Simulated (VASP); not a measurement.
VASP runs on MoC (a trial cell in the NiAs structure, space group P6_3/mmc) share one base input (PBE GGA, plane waves, VASP's PBE PAW potentials (set 64)) and change the settings named in each case.

INCAR:
```
ALGO = Normal
EDIFF = 1E-6
ENCUT = 520
GGA = PE
ISIF = 2
ISMEAR = 0
LASPH = T
LCHARG = F
LMAXMIX = 4
LREAL = F
LWAVE = F
NELM = 100
PREC = Accurate
SIGMA = 0.05
SYSTEM = MoC
```

File KPOINTS:
```
Automatic mesh
0
Gamma
6 6 4
0 0 0
```

### POSCAR
```
MoC
1
    3.9638470000     0.0000000000     0.0000000000
   -1.9819230000     3.4327920000     0.0000000000
    0.0000000000     0.0000000000     5.5246320000
Mo C
2 2
Direct
  0.0000000000   0.0000000000   0.0000000000
  0.0000000000   0.0000000000   0.5000000000
  0.3333330000   0.6666670000   0.2500000000
  0.6666670000   0.3333330000   0.7500000000
```

POTCAR, in this order: Mo_sv C (PBE.64 set). Program: vasp_std.

```
change       E(σ→0) (eV/atom)  electronic steps
-----------  ----------------  ----------------
base run              -7.6509                14
NBANDS = 19        (withheld)                31
NBANDS = 20           -7.6509                16
NBANDS = 26           -7.6509                14
NBANDS = 44           -7.6509                14
```

Question: Fill in the missing entries.

Answer: 
- NBANDS = 19, E(σ→0) (eV/atom): -7.6416

This energy is too high because 19 bands are too few for this metal. From 20 bands up it no longer changes.

Left out are runs that ran out of time, are held back, or changed the cell or the kind of run, fixed moments of cells without a moment, rows past the twelfth, gaps on odd meshes, pressures of charged cells and columns that move by less than the noise.

The structure was generated: MoC was put into the NiAs type (P6_3/mmc), which need not be its known phase. The cell was not relaxed at this level and is strongly stretched (pressure about -45 GPa), so the energies are not those of MoC near equilibrium. The runs are not spin-polarized.
